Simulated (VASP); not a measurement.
Computed with r2SCAN meta-GGA, VASP's PBE PAW potentials (set 64) (plane waves; VASP).

VASP ran on this input.

KPOINTS_OPT:
```
k-points along high-symmetry lines
5
Line-mode
Reciprocal
  0.000000   0.000000   0.000000 ! GAMMA
  0.500000   0.000000   0.000000 ! X

  0.500000   0.000000   0.000000 ! X
  0.500000   0.500000   0.000000 ! S

  0.500000   0.500000   0.000000 ! S
  0.000000   0.500000   0.000000 ! Y

  0.000000   0.500000   0.000000 ! Y
  0.000000   0.000000   0.000000 ! GAMMA

  0.000000   0.000000   0.000000 ! GAMMA
  0.000000   0.000000   0.500000 ! Z

  0.000000   0.000000   0.500000 ! Z
  0.500000   0.000000   0.500000 ! U

  0.500000   0.000000   0.500000 ! U
  0.500000   0.500000   0.500000 ! R

  0.500000   0.500000   0.500000 ! R
  0.000000   0.500000   0.500000 ! T

  0.000000   0.500000   0.500000 ! T
  0.000000   0.000000   0.500000 ! Z

  0.500000   0.000000   0.000000 ! X
  0.500000   0.000000   0.500000 ! U

  0.000000   0.500000   0.000000 ! Y
  0.000000   0.500000   0.500000 ! T

  0.500000   0.500000   0.000000 ! S
  0.500000   0.500000   0.500000 ! R
```

File POSCAR:
```
ZrO2
1
    5.5854289154    -0.0000000000     0.0000000000
    0.0000000000     3.3476980825     0.0000000000
    0.0000000000     0.0000000000     6.4959472315
Zr O
4 8
Direct
  0.7527505226   0.2500000000   0.6095135204
  0.2527505226   0.2500000000   0.8904864796
  0.2472494774   0.7500000000   0.3904864796
  0.7472494774   0.7500000000   0.1095135204
  0.6396917027   0.2500000000   0.9250358821
  0.1396917027   0.2500000000   0.5749641179
  0.3603082973   0.7500000000   0.0749641179
  0.8603082973   0.7500000000   0.4250358821
  0.5243147712   0.2500000000   0.3394778447
  0.0243147712   0.2500000000   0.1605221553
  0.4756852288   0.7500000000   0.6605221553
  0.9756852288   0.7500000000   0.8394778447
```

INCAR:
```
SYSTEM = ZrO2
PREC = Accurate
ENCUT = 520
EDIFF = 1E-7
NELM = 100
ALGO = Normal
LREAL = .FALSE.
LASPH = .TRUE.
ISMEAR = -5
METAGGA = R2SCAN
LMIXTAU = .TRUE.
LMAXMIX = 4
LWAVE = .FALSE.
LCHARG = .FALSE.
LORBIT = 11
NEDOS = 601
ISIF = 2
LEFG = .TRUE.
```

File KPOINTS:
```
Automatic mesh
0
gamma
5 7 4
0 0 0
```

POTCAR, in this order: Zr_sv O (PBE.64 set). Program: vasp_std.

The resulting files:

**OSZICAR**
```
       N       E                     dE             d eps       ncg     rms          rms(c)
DAV:   1     0.871715727767E+03    0.87172E+03   -0.56045E+04  4104   0.179E+03
DAV:   2    -0.157678529088E+03   -0.10294E+04   -0.99871E+03  4981   0.501E+02
DAV:   3    -0.239214360243E+03   -0.81536E+02   -0.81184E+02  5676   0.130E+02
DAV:   4    -0.245197750010E+03   -0.59834E+01   -0.59767E+01  6696   0.278E+01
DAV:   5    -0.245386031772E+03   -0.18828E+00   -0.18825E+00  5470   0.433E+00    0.511E+01
DAV:   6    -0.196148634027E+03    0.49237E+02   -0.85970E+01  5085   0.483E+01    0.195E+01
DAV:   7    -0.180757484511E+03    0.15391E+02   -0.85836E+00  5040   0.150E+01    0.550E+00
DAV:   8    -0.189496955479E+03   -0.87395E+01   -0.50114E+00  4615   0.119E+01    0.394E+00
DAV:   9    -0.181886964029E+03    0.76100E+01   -0.26889E+00  4398   0.971E+00    0.607E-01
DAV:  10    -0.182858793389E+03   -0.97183E+00   -0.67811E-01  4901   0.414E+00    0.851E-01
DAV:  11    -0.182569673417E+03    0.28912E+00   -0.51151E-02  4957   0.150E+00    0.702E-01
DAV:  12    -0.183014428774E+03   -0.44476E+00   -0.25987E-01  4468   0.334E+00    0.278E-01
DAV:  13    -0.183000314297E+03    0.14114E-01   -0.11218E-02  5046   0.581E-01    0.304E-01
DAV:  14    -0.183027109056E+03   -0.26795E-01   -0.90166E-03  4639   0.507E-01    0.106E-01
DAV:  15    -0.183032336197E+03   -0.52271E-02   -0.13544E-03  4925   0.224E-01    0.474E-02
DAV:  16    -0.183034533506E+03   -0.21973E-02   -0.82420E-04  4535   0.203E-01    0.124E-02
DAV:  17    -0.183034380590E+03    0.15292E-03   -0.77496E-05  5758   0.584E-02    0.906E-03
DAV:  18    -0.183034415812E+03   -0.35222E-04   -0.50991E-05  5175   0.335E-02    0.202E-02
DAV:  19    -0.183034553570E+03   -0.13776E-03   -0.50204E-05  4608   0.359E-02    0.492E-03
DAV:  20    -0.183034562570E+03   -0.90003E-05   -0.48736E-06  5712   0.129E-02    0.242E-03
DAV:  21    -0.183034562756E+03   -0.18606E-06   -0.59163E-07  4232   0.414E-03    0.669E-04
DAV:  22    -0.183034562742E+03    0.13753E-07   -0.10900E-07  2880   0.223E-03
   1 F= -.18303456E+03 E0= -.18303456E+03  d E =0.000000E+00
       N       E                     dE             ncg
       N       E                     dE             ncg
```

OUTCAR:
```
------------------------ aborting loop because EDIFF is reached ----------------------------------------
  FORCE on cell =-STRESS in cart. coord.  units (eV):
  Direction    XX          YY          ZZ          XY          YZ          ZX
  --------------------------------------------------------------------------------------
  Total       -0.1261547     -0.0666048     -0.0376425     -0.0000000      0.0000000      0.0000000
  in kB       -1.6640588     -0.8785586     -0.4965280     -0.0000000      0.0000000      0.0000000
  external PRESSURE =      -1.0130485 kB  Pullay stress =       0.0000000 kB
  volume of cell :      121.46
      direct lattice vectors                 reciprocal lattice vectors
     5.585428915  0.000000000  0.000000000     0.179037280  0.000000000  0.000000000
     0.000000000  3.347698083  0.000000000     0.000000000  0.298712720  0.000000000
     0.000000000  0.000000000  6.495947231     0.000000000  0.000000000  0.153942137
 POSITION                                       TOTAL-FORCE (eV/Angst)
 -----------------------------------------------------------------------------------
      4.20443      0.83692      3.95937        -0.006223      0.000000     -0.014111
      1.41172      0.83692      5.78455        -0.006223     -0.000000      0.014111
      1.38099      2.51077      2.53658         0.006223     -0.000000      0.014111
      4.17371      2.51077      0.71139         0.006223     -0.000000     -0.014111
      3.57295      0.83692      6.00898        -0.005991      0.000000     -0.015618
      0.78024      0.83692      3.73494        -0.005991      0.000000      0.015618
      2.01248      2.51077      0.48696         0.005991      0.000000      0.015618
      4.80519      2.51077      2.76101         0.005991      0.000000     -0.015618
      2.92852      0.83692      2.20523        -0.008226      0.000000      0.004076
      0.13581      0.83692      1.04274        -0.008226      0.000000     -0.004076
      2.65691      2.51077      4.29072         0.008226     -0.000000     -0.004076
      5.44962      2.51077      5.45320         0.008226      0.000000      0.004076
 -----------------------------------------------------------------------------------
    total drift:                                0.000000     -0.000000      0.000000
  FREE ENERGIE OF THE ION-ELECTRON SYSTEM (eV)
  ---------------------------------------------------
  free  energy   TOTEN  =      -183.0345627421 eV

  energy  without entropy=     -183.0345627421  energy(sigma->0) =     -183.03456274

 total charge

# of ion       s       p       d       tot
------------------------------------------
    1        2.161   6.045   1.308   9.515
    2        2.161   6.045   1.308   9.515
    3        2.161   6.045   1.308   9.515
    4        2.161   6.045   1.308   9.515
    5        1.573   3.602   0.000   5.175
    6        1.573   3.602   0.000   5.175
    7        1.573   3.602   0.000   5.175
    8        1.573   3.602   0.000   5.175
    9        1.564   3.516   0.000   5.080
   10        1.564   3.516   0.000   5.080
   11        1.564   3.516   0.000   5.080
   12        1.564   3.516   0.000   5.080
--------------------------------------------------
tot         21.191  52.655   5.232  79.078

 Electric field gradients after diagonalization (V/A^2)
 (convention: |V_zz| > |V_xx| > |V_yy|)
----------------------------------------------------------------------
 ion       V_xx      V_yy      V_zz     asymmetry (V_yy - V_xx)/ V_zz
----------------------------------------------------------------------
   1      38.251    31.017   -69.268       0.104
   2      38.251    31.017   -69.268       0.104
   3      38.251    31.017   -69.268       0.104
   4      38.251    31.017   -69.268       0.104
   5     -15.001    -9.614    24.615       0.219
   6     -15.001    -9.614    24.615       0.219
   7     -15.001    -9.614    24.615       0.219
   8     -15.001    -9.614    24.615       0.219
   9      13.906     8.323   -22.229       0.251
  10      13.906     8.323   -22.229       0.251
  11      13.906     8.323   -22.229       0.251
  12      13.906     8.323   -22.229       0.251
```
(Selected blocks of OUTCAR.)

The structure was generated: ZrO2 was put into the cotunnite type (Pnma), which need not be its known phase. It was relaxed first.
